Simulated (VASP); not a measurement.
# A VASP study of Fe2B (SCAN): structure first, properties next, part 2 of 3

What structure does Fe2B take at this level, and what are its properties? The start is a cell from a database of measured crystal structures.

VASP 6.6.1, plane waves and PAW; the level of theory is named at each step.

Still holding for the runs below: The magnetic order is the lowest of the few collinear ones that converged above; longer or canted patterns were not tried.

So far, largest spin moment in the PAW sphere (μB): step 2 (magnetic order: ferromagnetic) 2.48; step 4 (magnetic order: antiferromagnetic, q = (0, 0, 1/2)) 2.48; step 5 (magnetic order: antiferromagnetic, q = (1/2, 1/2, 1/2)) 2.41; step 6 (magnetic order: antiferromagnetic, q = (1/2, 0, 0)) 2.35; step 8 (full relaxation (SCAN)) 2.45.

### Step 10. Density, ELF and potential (SCAN)

The relaxed cell gets a fresh self-consistent run, on a basis set for its own volume, to fix the density and to check the remaining stress.

The input, INCAR:

```
SYSTEM = Fe2B
PREC = Accurate
ENCUT = 420
EDIFF = 1E-06
NELM = 100
ISMEAR = 1
SIGMA = 0.2
LREAL = .FALSE.
ALGO = Normal
METAGGA = SCAN
LASPH = .TRUE.
NBANDS = 34
ISPIN = 2
MAGMOM = 2.48 2.48 2.48 2.48 -0.23 -0.23
LMAXMIX = 4
LORBIT = 11
LWAVE = .FALSE.
LCHARG = .TRUE.
ISIF = 2
LELF = .TRUE.
LVHAR = .TRUE.
```

The input, POSCAR:

```
Fe2B
1.0
   -2.5315819090      2.5315819090      2.1246045235
    2.5315819090     -2.5315819090      2.1246045235
    2.5315819090      2.5315819090     -2.1246045235
Fe B
4 2
Direct
    0.6677792044      0.1677792044      0.8355584088
    0.1677792044      0.3322207956      0.5000000000
    0.3322207956      0.8322207956      0.1644415912
    0.8322207956      0.6677792044      0.5000000000
    0.2500000000      0.2500000000      0.0000000000
    0.7500000000      0.7500000000      0.0000000000
```

The input, KPOINTS:

```
Automatic mesh
0
Gamma
7 7 7
0 0 0
```

The projector-augmented-wave data sets are Fe and B (PBE family, release 64).

Started as:

```bash
$ mpirun -np 8 vasp_std
```

Elapsed: 2.5 min, on 8 MPI ranks of AMD EPYC 7R43, shared host; peak memory 0.74 GiB; 17 min of CPU time.

With spin, VASP writes an ELF for each channel.

This step gave:

* SCF cycles: 21
* bands: 40
* free energy (TOTEN): -89.0583 eV
* energy at zero smearing: -89.0584 eV
* pressure: 0.02216 GPa

Valence electrons inside each PAW sphere by angular momentum. Sphere charges, by row:

| atom | s (e) | p (e) | d (e) | tot (e) |
| --- | --- | --- | --- | --- |
| Fe1 | 0.48 | 0.7 | 6.298 | 7.478 |
| Fe2 | 0.48 | 0.7 | 6.298 | 7.478 |
| Fe3 | 0.48 | 0.7 | 6.298 | 7.478 |
| Fe4 | 0.48 | 0.7 | 6.298 | 7.478 |
| B5 | 0.688 | 1.141 | 0 | 1.828 |
| B6 | 0.688 | 1.141 | 0 | 1.828 |

Spin density in the ab plane of the conventional cell at fractional z = 0.000, with atoms of Fe within 0.2 Å of it.

Ten even steps from '0' (0.0 e/Å³) to '9' (3.6 e/Å³), each cell a mean:
```
00000000121000
00000000485100
00110001596100
03641000132000
15961000000000
03530000000000
00100000000000
00000000000220
00000000003772
00001100003872
00026510001330
00039820000000
00015410000000
00001000000000
```
Columns run along a (5.1 Å), rows up along b (5.1 Å), edges of the conventional cell, whose origin can differ from the input's. Atoms in or near the plane, at fractional coordinates: Fe at (0.17, 0.67), Fe at (0.33, 0.17), Fe at (0.83, 0.33), Fe at (0.67, 0.83).

Valence density in the ab plane of the conventional cell at fractional z = 0.000, with atoms of Fe within 0.2 Å of it. It is the smooth field of the valence electrons, not physical close to the nuclei.

Values in e/Å³, 14 rows by 14 columns, each cell a mean:
```
0.4 0.4 0.3 0.3 0.3 0.3 0.3 0.5 1.4 2.2 1.6 0.6 0.4 0.4
0.4 0.4 0.4 0.3 0.3 0.3 0.3 0.9 3.8 6.4 4.3 1.2 0.4 0.4
0.4 0.9 1.4 1.0 0.4 0.3 0.3 1.0 4.1 7.0 4.8 1.3 0.4 0.3
0.8 3.0 5.1 3.5 1.0 0.3 0.3 0.6 1.9 3.1 2.2 0.7 0.3 0.3
1.0 4.4 7.5 5.1 1.4 0.4 0.3 0.4 0.5 0.7 0.5 0.3 0.3 0.3
0.7 2.6 4.4 3.0 0.9 0.4 0.4 0.4 0.4 0.3 0.3 0.3 0.3 0.3
0.4 0.7 1.0 0.8 0.4 0.4 0.4 0.4 0.4 0.4 0.4 0.4 0.4 0.4
0.4 0.3 0.3 0.3 0.3 0.4 0.4 0.4 0.4 0.4 1.0 2.1 1.9 0.8
0.4 0.3 0.3 0.3 0.4 0.4 0.4 0.4 0.4 0.6 2.6 5.9 5.4 1.9
0.4 0.3 0.3 0.7 1.3 1.2 0.6 0.4 0.3 0.6 2.9 6.6 5.9 2.1
0.4 0.3 0.5 2.2 4.8 4.3 1.6 0.4 0.3 0.4 1.3 2.9 2.6 1.0
0.4 0.3 0.7 3.1 7.0 6.4 2.2 0.4 0.3 0.3 0.4 0.6 0.6 0.4
0.4 0.4 0.5 1.9 4.1 3.8 1.4 0.4 0.3 0.3 0.3 0.3 0.4 0.4
0.4 0.4 0.4 0.6 1.0 0.9 0.5 0.4 0.4 0.4 0.4 0.4 0.4 0.4
```
Columns run along a (5.1 Å), rows up along b (5.1 Å), edges of the conventional cell, whose origin can differ from the input's. Atoms in or near the plane, at fractional coordinates: Fe at (0.17, 0.67), Fe at (0.33, 0.17), Fe at (0.83, 0.33), Fe at (0.67, 0.83).

Electrostatic potential energy in the ab plane of the conventional cell at fractional z = 0.000, with atoms of Fe within 0.2 Å of it. With pseudopotentials it is smooth inside the atoms' cores, unlike the true potential.

Ten even steps from '_' (-30 eV) to '@' (0 eV), each cell a mean:
```
@@@@@@@@@@@@@@##==--==**@@@@
@@%%%%%%@@@@@@++::__..==%%@@
%%++==++##@@@@++..__..==%%@@
++::__::++%%@@**--::--**@@@@
++..____==%%@@%%##**##%%@@@@
**--..::++%%@@@@@@@@@@@@@@@@
%%**++++%%@@@@@@@@@@%%####%%
%%@@@@@@@@@@@@@@@@%%++----++
##@@@@@@%%%%@@@@@@**::____--
##@@%%**====**@@@@**::____--
%%@@##--....==%%@@%%==::::++
@@@@**::____--##@@@@%%****%%
@@@@##--....==%%@@@@@@@@@@@@
@@@@%%**++++##%%%%##%%@@@@@@
```
Columns run along a (5.1 Å; values clipped at the 3rd and 97th percentile), rows up along b (5.1 Å), edges of the conventional cell, whose origin can differ from the input's. Atoms in or near the plane, at fractional coordinates: Fe at (0.17, 0.67), Fe at (0.33, 0.17), Fe at (0.83, 0.33), Fe at (0.67, 0.83).

In this run the pressure is 0.02 GPa, small enough to go on.

### Step 11. Bands along the symmetry lines (SCAN)

The mesh alone shows little of the dispersion and can miss band extrema, so KPOINTS_OPT adds a path through the symmetry points after the self-consistent cycle.

The input, INCAR:

```
SYSTEM = Fe2B
PREC = Accurate
ENCUT = 420
EDIFF = 1E-06
NELM = 100
ISMEAR = 1
SIGMA = 0.2
LREAL = .FALSE.
ALGO = Normal
METAGGA = SCAN
LASPH = .TRUE.
NBANDS = 44
ISPIN = 2
MAGMOM = 2.45 2.45 2.45 2.45 -0.228 -0.228
LMAXMIX = 4
LORBIT = 11
LWAVE = .FALSE.
LCHARG = .FALSE.
KPAR = 8
```

POSCAR is that of step 10.

KPOINTS is that of step 10.

The input, KPOINTS_OPT:

```
Line mode
16
Line-mode
Reciprocal
  0.00000000   0.00000000   0.00000000 GAMMA
  0.00000000   0.00000000   0.50000000 X

  0.00000000   0.00000000   0.50000000 X
 -0.50000000   0.50000000   0.50000000 M

 -0.50000000   0.50000000   0.50000000 M
  0.00000000   0.00000000   0.00000000 GAMMA

  0.00000000   0.00000000   0.00000000 GAMMA
  0.42608090   0.42608090  -0.42608090 Z

  0.42608090   0.42608090  -0.42608090 Z
  0.25000000   0.25000000   0.25000000 P

  0.25000000   0.25000000   0.25000000 P
  0.00000000   0.50000000   0.00000000 N

  0.00000000   0.50000000   0.00000000 N
 -0.42608090   0.57391910   0.42608090 Z1

 -0.42608090   0.57391910   0.42608090 Z1
 -0.50000000   0.50000000   0.50000000 M

  0.00000000   0.00000000   0.50000000 X
  0.25000000   0.25000000   0.25000000 P
```

Started as:

```bash
$ mpirun -np 8 vasp_std
```

It took 5 min on 8 MPI ranks; peak memory 2.3 GiB.

This step gave:

```yaml
scf_cycles: 20
bands: 44
pressure: 0.02159 GPa
```

Spin up. Electronic bands along the path, in eV, zero at the Fermi level; # counts the bands kept:

| point | #20 | #21 | #22 | #23 | #24 | #25 | #26 | #27 |
| --- | --- | --- | --- | --- | --- | --- | --- | --- |
| Γ | -1.56 | -0.40 | 1.10 | 1.10 | 2.80 | 2.80 | 3.95 | 4.36 |
| 0.47 of the way | -1.54 | -0.53 | -0.48 | 1.30 | 2.08 | 2.39 | 4.41 | 5.57 |
| X | -1.52 | -1.26 | -0.01 | 0.99 | 1.34 | 2.14 | 4.98 | 6.52 |
| 0.47 of the way | -1.62 | -1.58 | -0.47 | 0.09 | 0.27 | 2.38 | 4.45 | 6.99 |
| M | -1.69 | -1.20 | -1.11 | -0.88 | -0.88 | 0.94 | 6.70 | 6.70 |
| 0.47 of the way | -1.58 | -1.28 | -0.73 | 0.04 | 0.79 | 3.43 | 4.69 | 5.59 |
| Γ | -1.56 | -0.40 | 1.10 | 1.10 | 2.80 | 2.80 | 3.95 | 4.36 |
| 0.47 of the way | -1.80 | -0.84 | -0.84 | -0.58 | 1.72 | 3.25 | 3.25 | 4.31 |
| Z | -1.58 | -1.21 | -1.11 | -0.95 | -0.95 | 1.31 | 6.10 | 6.10 |
| 0.47 of the way | -1.69 | -1.41 | -1.21 | -0.03 | 0.35 | 2.86 | 4.36 | 4.93 |
| P | -1.49 | -1.49 | -1.19 | -1.19 | 3.32 | 3.32 | 5.60 | 5.60 |
| 0.47 of the way | -1.56 | -1.56 | -1.21 | -1.20 | 2.59 | 2.59 | 5.88 | 5.88 |
| N | -1.37 | -1.37 | -1.25 | -1.25 | 1.65 | 1.65 | 6.15 | 6.15 |
| 0.53 of the way | -1.47 | -1.37 | -1.28 | -1.06 | 0.69 | 2.32 | 4.52 | 4.64 |
| Z1 | -1.58 | -1.21 | -1.11 | -0.95 | -0.95 | 1.31 | 6.10 | 6.10 |
| 0.53 of the way | -1.66 | -1.18 | -1.14 | -0.90 | -0.90 | 1.02 | 6.55 | 6.55 |
| M | -1.69 | -1.20 | -1.11 | -0.88 | -0.88 | 0.94 | 6.70 | 6.70 |
| jump to X | -1.52 | -1.26 | -0.01 | 0.99 | 1.34 | 2.14 | 4.98 | 6.52 |
| 0.53 of the way | -1.59 | -1.32 | -0.56 | -0.24 | 1.72 | 3.33 | 5.46 | 5.99 |
| P | -1.49 | -1.49 | -1.19 | -1.19 | 3.32 | 3.32 | 5.60 | 5.60 |

Of the projections kept (Fe, B), the largest for each band there; the rest of the weight can lie on other orbitals:

| point | #20 | #21 | #22 | #23 | #24 | #25 | #26 | #27 |
| --- | --- | --- | --- | --- | --- | --- | --- | --- |
| Γ | Fe 1.00 | Fe 0.89 | Fe 0.80 | Fe 0.80 | Fe 0.70 | Fe 0.70 | Fe 0.78 | Fe 0.52 |
| X | Fe 1.00 | Fe 0.99 | Fe 0.85 | Fe 0.72 | Fe 0.77 | Fe 0.70 | Fe 0.85 | Fe 0.93 |
| M | Fe 1.00 | Fe 0.97 | Fe 1.00 | Fe 0.95 | Fe 0.95 | Fe 0.83 | B 0.53 | B 0.53 |
| Γ | Fe 1.00 | Fe 0.89 | Fe 0.80 | Fe 0.80 | Fe 0.70 | Fe 0.70 | Fe 0.78 | Fe 0.52 |
| Z | Fe 1.00 | Fe 1.00 | Fe 0.96 | Fe 0.95 | Fe 0.95 | Fe 0.76 | Fe 0.54 | Fe 0.54 |
| P | Fe 1.00 | Fe 1.00 | Fe 0.98 | Fe 0.98 | Fe 0.64 | Fe 0.64 | B 0.53 | B 0.53 |

Spin down. Electronic bands along the path, in eV, zero at the Fermi level; # counts the bands kept:

| point | #10 | #11 | #12 | #13 | #14 | #15 | #16 | #17 |
| --- | --- | --- | --- | --- | --- | --- | --- | --- |
| Γ | -2.37 | -2.11 | -0.55 | 0.00 | 0.06 | 0.83 | 0.83 | 1.23 |
| 0.47 of the way | -2.21 | -2.20 | -0.36 | -0.05 | 0.06 | 0.32 | 0.51 | 1.33 |
| X | -1.75 | -1.69 | -0.24 | -0.01 | 0.01 | 0.25 | 0.66 | 0.73 |
| 0.47 of the way | -1.77 | -1.50 | -0.43 | -0.29 | 0.10 | 0.27 | 0.50 | 1.38 |
| M | -1.13 | -1.13 | -1.04 | -0.88 | -0.02 | 0.61 | 0.61 | 0.63 |
| 0.47 of the way | -1.93 | -1.76 | -0.41 | -0.29 | 0.15 | 0.24 | 0.57 | 1.45 |
| Γ | -2.37 | -2.11 | -0.55 | 0.00 | 0.06 | 0.83 | 0.83 | 1.23 |
| 0.47 of the way | -1.67 | -1.51 | -1.09 | -0.47 | -0.13 | 0.48 | 0.48 | 1.06 |
| Z | -1.08 | -1.08 | -0.95 | -0.54 | -0.20 | 0.38 | 0.38 | 0.86 |
| 0.47 of the way | -1.66 | -1.44 | -1.01 | -0.77 | 0.19 | 0.75 | 1.04 | 1.19 |
| P | -1.80 | -1.80 | -1.37 | -1.37 | 0.71 | 0.71 | 1.25 | 1.25 |
| 0.47 of the way | -1.72 | -1.72 | -1.40 | -1.40 | 0.65 | 0.65 | 1.33 | 1.33 |
| N | -1.73 | -1.73 | -1.30 | -1.30 | 0.56 | 0.56 | 1.41 | 1.41 |
| 0.53 of the way | -1.40 | -1.15 | -1.11 | -0.48 | 0.04 | 0.49 | 0.83 | 0.92 |
| Z1 | -1.08 | -1.08 | -0.95 | -0.54 | -0.20 | 0.38 | 0.38 | 0.86 |
| 0.53 of the way | -1.12 | -1.12 | -1.10 | -0.77 | -0.07 | 0.55 | 0.55 | 0.69 |
| M | -1.13 | -1.13 | -1.04 | -0.88 | -0.02 | 0.61 | 0.61 | 0.63 |
| jump to X | -1.75 | -1.69 | -0.24 | -0.01 | 0.01 | 0.25 | 0.66 | 0.73 |
| 0.53 of the way | -1.88 | -1.55 | -0.92 | -0.65 | 0.13 | 0.62 | 0.83 | 1.29 |
| P | -1.80 | -1.80 | -1.37 | -1.37 | 0.71 | 0.71 | 1.25 | 1.25 |

Of the projections kept (Fe, B), the largest for each band there; the rest of the weight can lie on other orbitals:

| point | #10 | #11 | #12 | #13 | #14 | #15 | #16 | #17 |
| --- | --- | --- | --- | --- | --- | --- | --- | --- |
| Γ | Fe 1.00 | Fe 1.00 | Fe 1.00 | Fe 1.00 | Fe 1.00 | Fe 1.00 | Fe 1.00 | Fe 1.00 |
| X | Fe 0.94 | Fe 0.98 | Fe 1.00 | Fe 0.98 | Fe 1.00 | Fe 0.99 | Fe 1.00 | Fe 1.00 |
| M | Fe 0.97 | Fe 0.97 | Fe 1.00 | Fe 1.00 | Fe 1.00 | Fe 0.96 | Fe 0.96 | Fe 1.00 |
| Γ | Fe 1.00 | Fe 1.00 | Fe 1.00 | Fe 1.00 | Fe 1.00 | Fe 1.00 | Fe 1.00 | Fe 1.00 |
| Z | Fe 0.98 | Fe 0.98 | Fe 1.00 | Fe 1.00 | Fe 1.00 | Fe 0.95 | Fe 0.95 | Fe 1.00 |
| P | Fe 0.97 | Fe 0.97 | Fe 0.96 | Fe 0.96 | Fe 0.96 | Fe 0.96 | Fe 1.00 | Fe 1.00 |

There is no gap at this level.

Spin up: of the bands kept, 3 cross the Fermi level on this path. Spin down: of the bands kept, 2 cross the Fermi level on this path.

### Step 12. Density of states (SCAN)

A density of states needs more k-points than a total energy; ISMEAR = -5 takes tetrahedra, and LORBIT projects the states on the PAW spheres. The mesh is finer than in the run before.

INCAR: that of step 11 with these lines changed.

```diff
@@ -5,3 +5,3 @@
 NELM = 100
-ISMEAR = 1
+ISMEAR = -5
 SIGMA = 0.2
@@ -19 +19,2 @@
 KPAR = 8
+NEDOS = 2001
```

POSCAR is that of step 11.

The input, KPOINTS:

```
Automatic mesh
0
Gamma
10 10 10
0 0 0
```

Started as:

```bash
$ mpirun -np 8 vasp_std
```

The job ended after 5.8 min (8 MPI ranks; peak memory 2.9 GiB).

With tetrahedra the forces and stress of a metal are not exact derivatives of the energy.

This step gave:

```
SCF cycles                                        : 24
irreducible k-points                              : 102
free energy (TOTEN)                               : -89.0591 eV
Fermi energy                                      : 7.263 eV
pressure                                          : -0.4518 GPa
moment of the cell, from the last line of the log : 9.184 μB
DOS at the Fermi level                            : 4.365 states/eV/cell
```

The density of states has structure finer than the step of the table below, so its rows give means over 0.5 eV, whole bins alone (the curve runs from -12.0 to 6.18 eV). Peaks (eV: height): total up -4.43: 8.38, -4.18: 6.82, -2.21: 6.07, -1.70: 6.75; total down -2.29: 4.90, -1.95: 5.35, 1.30: 5.26, 1.64: 7.53; Fe d up -4.43: 6.55, -4.18: 5.23, -2.21: 5.68, -1.70: 6.34; Fe d down -1.95: 4.05, 1.30: 4.91, 1.64: 7.11, 2.24: 4.25; Fe p up -4.43: 0.536, -4.18: 0.532, -3.32: 0.251, 2.75: 0.223.

States under -12.0 eV and over 6.2 eV are left out. Table of density of states by energy, zero at the Fermi level; means over each step; 7 of 12 lines; values in states/eV/cell:

| energy (eV) | total up | total down | Fe d up | Fe d down | Fe p up | Fe p down | B p up |
| --- | --- | --- | --- | --- | --- | --- | --- |
| -11.5 | 0.328 | 0.464 | 0.0183 | 0.0209 | 0.0288 | 0.0526 | 0.00573 |
| -11.0 | 0.509 | 0.482 | 0.0375 | 0.0276 | 0.0604 | 0.0645 | 0.0116 |
| -10.5 | 0.546 | 0.490 | 0.0537 | 0.0350 | 0.0729 | 0.0715 | 0.0208 |
| -10.0 | 0.394 | 0.259 | 0.0491 | 0.0255 | 0.0582 | 0.0365 | 0.0200 |
| -9.5 | 0.434 | 0.330 | 0.0772 | 0.0387 | 0.0562 | 0.0454 | 0.0364 |
| -9.0 | 0.350 | 0.270 | 0.0788 | 0.0382 | 0.0397 | 0.0349 | 0.0388 |
| -8.5 | 0.347 | 0.253 | 0.0965 | 0.0419 | 0.0328 | 0.0306 | 0.0478 |
| -8.0 | 0.477 | 0.357 | 0.137 | 0.0556 | 0.0349 | 0.0377 | 0.0745 |
| -7.5 | 0.570 | 0.434 | 0.167 | 0.0694 | 0.0488 | 0.0445 | 0.0766 |
| -7.0 | 0.922 | 0.691 | 0.285 | 0.117 | 0.0844 | 0.0777 | 0.114 |
| -6.5 | 1.31 | 0.765 | 0.586 | 0.151 | 0.0982 | 0.0915 | 0.140 |
| -6.0 | 1.48 | 0.771 | 0.800 | 0.170 | 0.106 | 0.0973 | 0.148 |
| -5.5 | 2.06 | 0.961 | 1.36 | 0.257 | 0.114 | 0.123 | 0.163 |
| -5.0 | 2.62 | 0.914 | 1.90 | 0.272 | 0.155 | 0.124 | 0.183 |
| -4.5 | 6.48 | 1.16 | 5.08 | 0.416 | 0.397 | 0.152 | 0.268 |
| -4.0 | 4.84 | 1.10 | 3.73 | 0.406 | 0.387 | 0.165 | 0.176 |
| -3.5 | 3.12 | 2.39 | 2.63 | 1.08 | 0.183 | 0.336 | 0.0481 |
| -3.0 | 3.44 | 1.81 | 3.07 | 0.895 | 0.128 | 0.287 | 0.0297 |
| -2.5 | 4.10 | 3.06 | 3.79 | 2.14 | 0.0766 | 0.279 | 0.0373 |
| -2.0 | 4.68 | 4.21 | 4.38 | 3.17 | 0.0663 | 0.330 | 0.0465 |
| -1.5 | 4.29 | 2.65 | 3.96 | 2.11 | 0.100 | 0.179 | 0.0525 |
| -1.0 | 1.81 | 1.61 | 1.48 | 1.34 | 0.119 | 0.105 | 0.0650 |
| -0.5 | 1.38 | 1.93 | 0.983 | 1.68 | 0.145 | 0.0930 | 0.0960 |
| 0.0 | 0.702 | 1.94 | 0.434 | 1.75 | 0.104 | 0.0510 | 0.0664 |
| 0.5 | 0.654 | 2.40 | 0.359 | 2.20 | 0.111 | 0.0255 | 0.0842 |
| 1.0 | 1.00 | 3.18 | 0.524 | 2.94 | 0.155 | 0.0331 | 0.172 |
| 1.5 | 0.694 | 5.63 | 0.335 | 5.30 | 0.112 | 0.0603 | 0.134 |
| 2.0 | 0.386 | 3.59 | 0.175 | 3.42 | 0.0647 | 0.0462 | 0.0767 |
| 2.5 | 0.768 | 2.51 | 0.339 | 2.25 | 0.122 | 0.0803 | 0.144 |
| 3.0 | 0.815 | 1.12 | 0.343 | 0.910 | 0.133 | 0.0611 | 0.164 |
| 3.5 | 0.200 | 1.45 | 0.0771 | 1.07 | 0.0357 | 0.0913 | 0.0472 |
| 4.0 | 0.201 | 0.593 | 0.0818 | 0.391 | 0.0335 | 0.0473 | 0.0337 |
| 4.5 | 1.08 | 1.20 | 0.417 | 0.743 | 0.152 | 0.0987 | 0.181 |
| 5.0 | 1.33 | 0.490 | 0.483 | 0.287 | 0.174 | 0.0417 | 0.269 |
| 5.5 | 0.854 | 0.165 | 0.297 | 0.0901 | 0.112 | 0.0187 | 0.207 |

The finer mesh and the other smearing move the Fermi level by +0.03 eV from the 7×7×7 run, a small shift, which tests the Fermi level alone. Of the states within 0.3 eV of the Fermi level, the largest shares in the PAW spheres are Fe d 82 % and Fe p 6 %. The rest lies in smaller channels or between the spheres.

### Step 13. Volume scan with SCAN, volume scale 0.94

An equation of state needs energies on both sides of the minimum, all on one mesh and cutoff.

INCAR: that of step 12 with these lines changed.

```diff
@@ -5,3 +5,3 @@
 NELM = 100
-ISMEAR = -5
+ISMEAR = 1
 SIGMA = 0.2
@@ -11,3 +11,3 @@
 LASPH = .TRUE.
-NBANDS = 44
+NBANDS = 34
 ISPIN = 2
@@ -19,2 +19,2 @@
 KPAR = 8
-NEDOS = 2001
+ISIF = 2
```

POSCAR: that of step 12 with these lines changed.

```diff
@@ -2,5 +2,5 @@
 1.0
-   -2.5315819090      2.5315819090      2.1246045235
-    2.5315819090     -2.5315819090      2.1246045235
-    2.5315819090      2.5315819090     -2.1246045235
+   -2.4799024711      2.4799024711      2.0812330777
+    2.4799024711     -2.4799024711      2.0812330777
+    2.4799024711      2.4799024711     -2.0812330777
 Fe B
```

The input, KPOINTS:

```
Automatic mesh
0
Gamma
7 7 7
0 0 0
```

Started as:

```bash
$ mpirun -np 8 vasp_std
```

It took 89 s on 8 MPI ranks; peak memory 1.7 GiB.

The scan keeps the cell's shape and the fractional positions fixed.

This step gave:

| Quantity | Value |
| --- | --- |
| SCF cycles | 21 |
| bands | 34 |
| irreducible k-points | 40 |
| free energy (TOTEN) | -88.9209 eV |
| energy at zero smearing | -88.9188 eV |
| Fermi energy | 7.863 eV |
| pressure | 16.13 GPa |
| moment of the cell, from the last line of the log | 8.654 μB |

Spin moment in the PAW sphere by atom:

| atom | spin moment in the PAW sphere (μB) |
| --- | --- |
| Fe1 | 2.28 |
| Fe2 | 2.28 |
| Fe3 | 2.28 |
| Fe4 | 2.28 |
| B5 | -0.22 |
| B6 | -0.22 |

Force by atom:

| atom | x (eV/Å) | y (eV/Å) | z (eV/Å) | size |
| --- | --- | --- | --- | --- |
| Fe1 | -0.084 | -0.084 | 0.000 | 0.119 |
| Fe2 | 0.084 | -0.084 | 0.000 | 0.119 |
| Fe3 | 0.084 | 0.084 | 0.000 | 0.119 |
| Fe4 | -0.084 | 0.084 | 0.000 | 0.119 |
| B5 | 0.000 | 0.000 | 0.000 | 0.000 |
| B6 | 0.000 | 0.000 | 0.000 | 0.000 |

The pressure here is 16.13 GPa.

### Step 14. Volume scan with SCAN, volume scale 0.96

INCAR is that of step 13.

POSCAR: that of step 13 with these lines changed.

```diff
@@ -2,5 +2,5 @@
 1.0
-   -2.4799024711      2.4799024711      2.0812330777
-    2.4799024711     -2.4799024711      2.0812330777
-    2.4799024711      2.4799024711     -2.0812330777
+   -2.4973671485      2.4973671485      2.0958901316
+    2.4973671485     -2.4973671485      2.0958901316
+    2.4973671485      2.4973671485     -2.0958901316
 Fe B
```

KPOINTS is that of step 13.

Started as:

```bash
$ mpirun -np 8 vasp_std
```

Run time: 1.8 min. Hardware: 8 MPI ranks; peak memory 1.7 GiB; 14 min of CPU time.

This step gave:

```
SCF cycles                                        : 22
free energy (TOTEN)                               : -89.0016 eV
energy at zero smearing                           : -88.9994 eV
Fermi energy                                      : 7.640 eV
pressure                                          : 10.58 GPa
moment of the cell, from the last line of the log : 8.936 μB
```

Spin moment in the PAW sphere by atom:

| atom | spin moment in the PAW sphere (μB) |
| --- | --- |
| Fe1 | 2.35 |
| Fe2 | 2.35 |
| Fe3 | 2.35 |
| Fe4 | 2.35 |
| B5 | -0.22 |
| B6 | -0.22 |

The pressure falls from 16.13 to 10.58 GPa.

The run ends at a pressure of 10.58 GPa, with forces up to 0.041 eV/Å.

### Step 15. Volume scan with SCAN, volume scale 0.98

INCAR is that of step 14.

POSCAR: that of step 14 with these lines changed.

```diff
@@ -2,5 +2,5 @@
 1.0
-   -2.4973671485      2.4973671485      2.0958901316
-    2.4973671485     -2.4973671485      2.0958901316
-    2.4973671485      2.4973671485     -2.0958901316
+   -2.5145909144      2.5145909144      2.1103450031
+    2.5145909144     -2.5145909144      2.1103450031
+    2.5145909144      2.5145909144     -2.1103450031
 Fe B
```

KPOINTS is that of step 14.

Started as:

```bash
$ mpirun -np 8 vasp_std
```

Wall time 93 s (8 MPI ranks); peak memory 1.6 GiB.

The pressure falls from 10.58 to 5.25 GPa.

The run ends at a pressure of 5.25 GPa, with forces up to 0.014 eV/Å.

### Step 16. Volume scan with SCAN, volume scale 1

INCAR is that of step 15.

POSCAR: that of step 15 with these lines changed.

```diff
@@ -2,5 +2,5 @@
 1.0
-   -2.5145909144      2.5145909144      2.1103450031
-    2.5145909144     -2.5145909144      2.1103450031
-    2.5145909144      2.5145909144     -2.1103450031
+   -2.5315819090      2.5315819090      2.1246045235
+    2.5315819090     -2.5315819090      2.1246045235
+    2.5315819090      2.5315819090     -2.1246045235
 Fe B
```

KPOINTS is that of step 15.

Started as:

```bash
$ mpirun -np 8 vasp_std
```

Elapsed: 96 s, on 8 MPI ranks; peak memory 1.7 GiB.

The pressure falls from 5.25 to 0.02 GPa.

The run ends at a pressure of 0.02 GPa, with forces up to 0.0030 eV/Å.

### Step 17. Volume scan with SCAN, volume scale 1.02

INCAR is that of step 16.

POSCAR: that of step 16 with these lines changed.

```diff
@@ -2,5 +2,5 @@
 1.0
-   -2.5315819090      2.5315819090      2.1246045235
-    2.5315819090     -2.5315819090      2.1246045235
-    2.5315819090      2.5315819090     -2.1246045235
+   -2.5483478407      2.5483478407      2.1386751622
+    2.5483478407     -2.5483478407      2.1386751622
+    2.5483478407      2.5483478407     -2.1386751622
 Fe B
```

KPOINTS is that of step 16.

Started as:

```bash
$ mpirun -np 8 vasp_std
```

It took 89 s on 8 MPI ranks; peak memory 1.7 GiB; 12 min of CPU time.

The pressure falls from 0.02 to -4.94 GPa.

The run ends at a pressure of -4.94 GPa, with forces up to 1.0e-4 eV/Å.

[end of part 2 of 3]

[Lines on the potential files, build, host, timing and source positions are cut from VASP's logs without a mark.]

[Logs are printed without paths, hosts, clocks, repeated set-up lines and the standing remarks that a program may print on its own settings, such as how far it seeks lower states.]

[Hosts, paths, dates, database ids (printed as entryN), source tags and the programs' standing remarks are cut or masked in the printed files.]

[A measured line is paired with the nearest computed mode of its activity, which favours agreement.]

[In band tables of VASP the shares of atoms and orbitals are scaled to a sum of 1 inside the atoms' spheres.]
